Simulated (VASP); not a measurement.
```
CELL_PARAMETERS angstrom
      0.00000     2.15853     2.15853
      2.15853     0.00000     2.15853
      2.15853     2.15853     0.00000
ATOMIC_POSITIONS crystal
  Be 0.25000 0.25000 0.25000
  Be 0.75000 0.75000 0.75000
  C  0.00000 0.00000 0.00000
```

Computed with PBEsol GGA, VASP's PBE PAW potentials (set 64) (plane waves; VASP). Run with 600 eV cut-off, 8×8×8 Γ-centred mesh, Gaussian smearing of 0.050 eV, potentials Be C.

Stress in GPa, positive for a compressed cell; the cube axes lie along x, y and z, and the ions stay on their sites.

```
strain                        σxx    σyy    σzz
--------------------------  -----  -----  -----
none                        -0.34  -0.34  -0.34
εxx = +1.5 %, εyy = +1.5 %  -8.75  -8.75  -0.80
εxx = -2.0 %                11.65   0.12   0.12
```

Question: Fit C11 and C12 to these rows, and predict the stress for εxx = -4.0 %, εyy = -4.0 %, εzz = -4.0 %.

Answer: Least squares on Δσ_i = −C11 ε_i − C12 (ε_j + ε_k) over all components shown gives C11 = 572 GPa and C12 = 13 GPa, and so σxx, σyy, σzz = 23.56, 23.56, 23.56 GPa. The run gave 30.61, 30.61, 30.61 GPa; the difference holds the non-linear terms and numerical noise.

Left out are shears, moved atoms, failed runs and, from the fit, strains over 2.5 %.

The compound is Be2C in the antifluorite structure.
